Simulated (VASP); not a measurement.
# Nb3Ga (Pm-3m) in VASP: relaxation of cell and atoms with PBEsol

Aim: the relaxation of cell and atoms of Nb3Ga with PBEsol.

All numbers are computed with VASP 6.6.1; they aren't measurements. Logs are shortened: lines on timing, memory, paths and dates and some standing lists are left out, and cuts for length are marked.

### 1 The cell of the first run

The structure is cubic, space group Pm-3m (No. 221). Conventional cell: a = 4.360 Å, b = 4.360 Å, c = 4.360 Å, α = 90.00°, β = 90.00°, γ = 90.00°. Ga (site symmetry m-3m) has 12 Nb at 3.08 Å within 4.1 Å. Within 4.1 Å of Nb (site symmetry 4/mmm) lie 4 Ga at 3.08 Å and 8 Nb at 3.08 Å.

### 2 Relaxation of cell and atoms, PBEsol

INCAR

```
PREC = Accurate
ENCUT = 600
EDIFF = 1E-7
ISMEAR = -1
SIGMA = 0.05
LREAL = F
LASPH = T
NELM = 60
ALGO = Normal
ISIF = 3
LWAVE = F
LCHARG = F
GGA = PS
IBRION = 2
NSW = 60
EDIFFG = -0.02
```

KPOINTS

```
Automatic mesh
0
Gamma
  4 4 4
```

POSCAR

```
Nb3Ga
1.0
    4.3600000000      0.0000000000      0.0000000000
    0.0000000000      4.3600000000      0.0000000000
    0.0000000000      0.0000000000      4.3600000000
Ga Nb
1 3
Direct
    0.0000000000      0.0000000000      0.0000000000
    0.0000000000      0.5000000000      0.5000000000
    0.5000000000      0.0000000000      0.5000000000
    0.5000000000      0.5000000000      0.0000000000
```

Potentials or basis: VASP PAW PBE potentials, release 64 (Ga_d, Nb_sv).

Run with:

```console
$ cat potpaw_PBE.64/Ga_d/POTCAR potpaw_PBE.64/Nb_sv/POTCAR > POTCAR
$ mpirun -np 1 vasp_std > vasp.out
```

OUTCAR:

```text
PREC = Accurate
   ENCUT = 600
   EDIFF = 1E-7
   ISMEAR = -1
   LREAL = F
   LASPH = T
   NELM = 60
   ISIF = 3
   GGA = PS
   IBRION = 2
   NSW = 60
   EDIFFG = -0.02

 ion  position               nearest neighbor table
   1  0.000  0.000  0.000-
   2  0.000  0.500  0.500-
   3  0.500  0.000  0.500-
   4  0.500  0.500  0.000-

  LATTYP: Found a simple cubic cell.
 ALAT       =     4.3600000000

  Lattice vectors:

 A1 = (   4.3600000000,   0.0000000000,   0.0000000000)
 A2 = (   0.0000000000,   4.3600000000,   0.0000000000)
 A3 = (   0.0000000000,   0.0000000000,   4.3600000000)

Analysis of symmetry for initial positions (statically):
=====================================================================
 Subroutine PRICEL returns:
 Original cell was already a primitive cell.

 Routine SETGRP: Setting up the symmetry group for a
 simple cubic supercell.

 Subroutine GETGRP returns: Found 48 space group operations
 (whereof 48 operations were pure point group operations)
 out of a pool of 48 trial point group operations.

The static configuration has the point symmetry O_h .

Analysis of symmetry for dynamics (positions and initial velocities):
=====================================================================
 Subroutine PRICEL returns:
 Original cell was already a primitive cell.

 Routine SETGRP: Setting up the symmetry group for a
 simple cubic supercell.

 Subroutine GETGRP returns: Found 48 space group operations
 (whereof 48 operations were pure point group operations)
 out of a pool of 48 trial point group operations.

The dynamic configuration has the point symmetry O_h .

 Subroutine INISYM returns: Found 48 space group operations
 (whereof 48 operations are pure point group operations),
 and found     1 'primitive' translations

----------------------------------------------------------------------------------------

                                     Primitive cell

  volume of cell :      82.8819

  direct lattice vectors                    reciprocal lattice vectors
     4.360000000  0.000000000  0.000000000     0.229357798  0.000000000  0.000000000
     0.000000000  4.360000000  0.000000000     0.000000000  0.229357798  0.000000000
     0.000000000  0.000000000  4.360000000     0.000000000  0.000000000  0.229357798

  length of vectors
     4.360000000  4.360000000  4.360000000     0.229357798  0.229357798  0.229357798

  position of ions in fractional coordinates (direct lattice)
     0.000000000  0.000000000  0.000000000
     0.000000000  0.500000000  0.500000000
     0.500000000  0.000000000  0.500000000
[... 48 lines left out ...]
   number of dos      NEDOS =    301   number of ions     NIONS =      4
   total plane-waves  NPLWV =  46656
   dimension x,y,z NGX =    36 NGY =   36 NGZ =   36
   dimension x,y,z NGXF=    72 NGYF=   72 NGZF=   72
   ions per type =               1   3
   NGX,Y,Z   is equivalent  to a cutoff of  13.73, 13.73, 13.73 a.u.
   NGXF,Y,Z  is equivalent  to a cutoff of  27.45, 27.45, 27.45 a.u.
 SYSTEM =  unknown system
   PREC   = accura    normal or accurate (medium, high low for compatibility)
   ISTART =      0    job   : 0-new  1-cont  2-samecut
   ICHARG =      2    charge: 1-file 2-atom 10-const
   ISPIN  =      1    spin polarized calculation?
   LNONCOLLINEAR =      F non collinear calculations
   LSORBIT =      F    spin-orbit coupling
   LASPH  =      T    aspherical Exc in radial PAW
   ENCUT  =  600.0 eV  44.10 Ry    6.64 a.u.   8.71  8.71  8.71*2*pi/ulx,y,z
   NELM   =     60;   NELMIN=  2; NELMDL= -5     # of ELM steps
   EDIFF  = 0.1E-06   stopping-criterion for ELM
   LREAL  =      F    real-space projection
   EDIFFG = -.2E-01   stopping-criterion for IOM
   NSW    =     60    number of steps for IOM
   IBRION =      2    ionic relax: 0-MD 1-quasi-New 2-CG
   NFREE  =      1    steps in history (QN), initial steepest desc. (CG)
   ISIF   =      3    stress and relaxation
   ISYM   =      2    0-nonsym 1-usesym 2-fastsym
   POTIM  = 0.5000    time-step for ionic-motion
   TEBEG  =    0.0;   TEEND  =   0.0 temperature during run
   PSTRESS=    0.0 pullay stress
   NELECT =      52.0000    total number of electrons
   NUPDOWN=      -1.0000    fix difference up-down
   EMIN   =  10.00;   EMAX   =-10.00  energy-range for DOS
   EFERMI =   0.00;   METHOD = LEGACY
   ISMEAR =    -1;   SIGMA  =   0.05  broadening in eV -4-tet -1-fermi 0-gaus
   EFERMI_NEDOS =   21; number of points for ismear=-14 and -15
   IALGO  =     38    algorithm
   IMIX   =      4    mixing-type and parameters
     AMIX     =   0.40;   BMIX     =  1.00
     AMIX_MAG =   1.60;   BMIX_MAG =  1.00
  volume/ion in A,a.u.               =      20.72       139.83
  Fermi-wavevector in a.u.,A,eV,Ry     =   1.401488  2.648429 26.724145  1.964169
  Thomas-Fermi vector in A             =   2.524344
   LORBIT       =      0    0 simple, 1 ext, 2 COOP (PROOUT), +10 PAW based schemes
   GGA     = PS    functional components
   LHFCALC =     F    Hartree Fock is set to
   AEXX    =    0.0000 exact exchange contribution
   IVDW    =     0    specifies the selected vdW correction
   LEPSILON=     F    determine dielectric tensor
   LRPA    =     F    only Hartree local field effects (RPA)
 conjugate gradient relaxation of ions
 non-spin polarized calculation
  energy-cutoff  :      600.00
  volume of cell :       82.88
 maximum number of plane-waves:      2800
 NGX is ok and might be reduce to    36
   NGX = 17   NGY = 17   NGZ = 17

--------------------------------------- Ionic step        1  -------------------------------------------

 number of electron      52.0000002 magnetization

 Free energy of the ion-electron system (eV)
  ---------------------------------------------------
  ext. energy  EPLUGINS =         0.00000000
  ---------------------------------------------------
  free energy    TOTEN  =       -35.30415258 eV

  energy without entropy =      -35.23369285  energy(sigma->0) =      -35.26892271

 E-fermi :   8.2477     XC(G=0): -11.6360

 val. band max:        8.2435117683   @ k =   0.5000   0.0000   0.0000
 cond. band min:       8.2876431544   @ k =   0.5000   0.2500   0.0000
 fundamental gap:      0.0441313861
 Fermi energy:         8.2476540045

 k-point     1 :       0.0000    0.0000    0.0000
  band No.  band energies     occupation
      1     -46.6703      2.00000
      2     -46.5434      2.00000
      3     -46.5434      2.00000
      4     -22.9294      2.00000
      5     -22.9294      2.00000
      6     -22.9294      2.00000
[... 480 lines left out ...]
--------------------------------------- Ionic step        5  -------------------------------------------

 number of electron      52.0000003 magnetization

 Free energy of the ion-electron system (eV)
  ---------------------------------------------------
  ext. energy  EPLUGINS =         0.00000000
  ---------------------------------------------------
  free energy    TOTEN  =       -36.70809303 eV

  energy without entropy =      -36.65461635  energy(sigma->0) =      -36.68135469

 E-fermi :  10.9244     XC(G=0): -12.7144

 val. band max:       10.8628269154   @ k =   0.2500   0.2500   0.0000
 cond. band min:      10.9487244626   @ k =   0.5000   0.0000   0.0000
 fundamental gap:      0.0858975472
 Fermi energy:        10.9244418216

 k-point     1 :       0.0000    0.0000    0.0000
  band No.  band energies     occupation
      1     -43.7230      2.00000
      2     -43.4206      2.00000
      3     -43.4206      2.00000
      4     -20.2580      2.00000
      5     -20.2580      2.00000
      6     -20.2580      2.00000
[... 360 lines left out ...]
  FREE ENERGIE OF THE ION-ELECTRON SYSTEM (eV)
  ---------------------------------------------------
  free  energy   TOTEN  =       -36.7080930275 eV

  energy  without entropy=      -36.6546163530  energy(sigma->0) =      -36.68135469

 reached required accuracy - stopping structural energy minimisation
```

Wall time 2.3 min (1 thread of Intel Xeon Platinum 8259CL at 2.50GHz (Skylake/Cascade Lake), shared host); peak memory 0.22 GiB.

What came out:

| Property | Result |
| --- | --- |
| Free energy | -36.7081 eV |
| Relaxed volume | 16.79 Å³/atom |
| Relaxed cell | a = 4.064 Å, b = 4.064 Å, c = 4.064 Å, α = 90.00°, β = 90.00°, γ = 90.00° |
| Space group after relaxing (to 0.1 Å) | Pm-3m (No. 221) |
| Energy gained by relaxing | 351.0 meV/atom |
| Ionic steps | 5 |
| Pressure after relaxing | 0.0 GPa |
| Band gap on the k mesh | zero (bands 26 and 27 overlap by 1.39 eV) |

Step by step:
| step | energy change (eV) | largest force (eV/Å) | pressure (GPa) | volume (Å³) |
| --- | --- | --- | --- | --- |
| 1 | 0.0000 | 0.0000 | -23.88 | 82.88 |
| 2 | 1.8944 | 0.0000 | 82.14 | 51.08 |
| 3 | -1.3951 | 0.0000 | -2.64 | 68.20 |
| 4 | -1.4033 | 0.0000 | -0.74 | 67.43 |
| 5 | -1.4039 | 0.0000 | 0.01 | 67.14 |

Final structure:
```cif
data_structure
_symmetry_space_group_name_H-M 'P 1'
_symmetry_Int_Tables_number 1
_cell_length_a 4.0644
_cell_length_b 4.0644
_cell_length_c 4.0644
_cell_angle_alpha 90.000
_cell_angle_beta 90.000
_cell_angle_gamma 90.000
_cell_volume 67.14
loop_
_atom_site_label
_atom_site_type_symbol
_atom_site_fract_x
_atom_site_fract_y
_atom_site_fract_z
_atom_site_occupancy
Ga1 Ga 0.00000 0.00000 0.00000 1
Nb1 Nb 0.00000 0.50000 0.50000 1
Nb2 Nb 0.50000 0.00000 0.50000 1
Nb3 Nb 0.50000 0.50000 0.00000 1
```

Levels at points of the mesh, in eV from the Fermi level:
```
           k point  band 23  band 24  band 25  band 26  band 27  band 28  band 29  band 30
(0.00, 0.00, 0.00)    -2.80    -2.80     0.98     0.98     0.98     1.74     1.74     1.74
(0.50, 0.00, 0.00)    -2.28    -1.01     0.02     0.02     0.33     0.54     1.25     1.78
(0.50, 0.50, 0.00)    -1.49    -1.49    -1.26     0.12     0.12     1.32     1.32     1.37
(0.50, 0.50, 0.50)    -1.05    -1.05    -0.21    -0.21    -0.21     1.51     1.51     1.51
```

Caveat: the k points lie up to 0.39 Å⁻¹ apart in the final cell, too coarse for converged energies and pressures of a metal; the volume moved by over 15 % at a fixed basis, so the end points are rough; the PAW data sets were made with another functional, which shifts forces and pressure a little.

The gap in the log of VASP goes by the Fermi energy; the results here count the filled bands.